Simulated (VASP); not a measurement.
Here is a VASP 6.6.1 calculation.

POSCAR

```
EuF2
1.0
    0.0000000000      3.0182908600      3.0182908600
    3.0182908600      0.0000000000      3.0182908600
    3.0182908600      3.0182908600      0.0000000000
Eu F
1 2
Direct
    0.0000000000      0.0000000000      0.0000000000
    0.2500000000      0.2500000000      0.2500000000
    0.7500000000      0.7500000000      0.7500000000
```

Contents of INCAR.step1:

```
SYSTEM = EuF2
ALGO = Normal
EDIFF = 1E-7
ENCUT = 520
GGA = PE
ISIF = 2
ISMEAR = -1
ISPIN = 2
LASPH = .True.
LCHARG = .True.
LMAXMIX = 6
LREAL = .False.
LWAVE = .False.
MAGMOM = 7 0 0
NBANDS = 26
NELM = 150
PREC = Accurate
SIGMA = 0.0115
```

KPOINTS.step1

```
k-points
0
Gamma
  5 5 5
  0 0 0
```

File INCAR.step2:

```
SYSTEM = EuF2
ALGO = Normal
EDIFF = 1E-7
ENCUT = 520
GGA = PE
ICHARG = 11
ISIF = 2
ISMEAR = -5
ISPIN = 2
LASPH = .True.
LCHARG = .False.
LMAXMIX = 6
LORBIT = 11
LREAL = .False.
LWAVE = .False.
MAGMOM = 7 0 0
NEDOS = 2001
NELM = 150
PREC = Accurate
SIGMA = 0.0115
```

KPOINTS.step2

```
k-points
0
Gamma
  8 8 8
  0 0 0
```

Potentials or basis: VASP PAW PBE potentials, release 64 (Eu, F).

The run is started by

```sh
$ cat potpaw_PBE.64/Eu/POTCAR potpaw_PBE.64/F/POTCAR > POTCAR
$ cp INCAR.step1 INCAR
$ cp KPOINTS.step1 KPOINTS
$ mpirun -np 1 vasp_std > vasp.out
$ cp INCAR.step2 INCAR
$ cp KPOINTS.step2 KPOINTS
$ mpirun -np 1 vasp_std > vasp.out
```

(1) Estimate the site moments.

(2) Predict the net moment.

## Answers

(1) Eu +6.69; F -0.01 μB.

(2) 6.98 μB per cell.

Caveat: the k mesh is coarse (spacing up to 0.36 Å⁻¹), so the values aren't converged; a cell with one magnetic atom can't hold antiferromagnetic order, which such compounds often take.

The VASP run behind this (3 atoms in its input) needed 75 s of wall time on one MPI rank of Intel Xeon Platinum 8488C (Sapphire Rapids). The host was shared with other jobs.
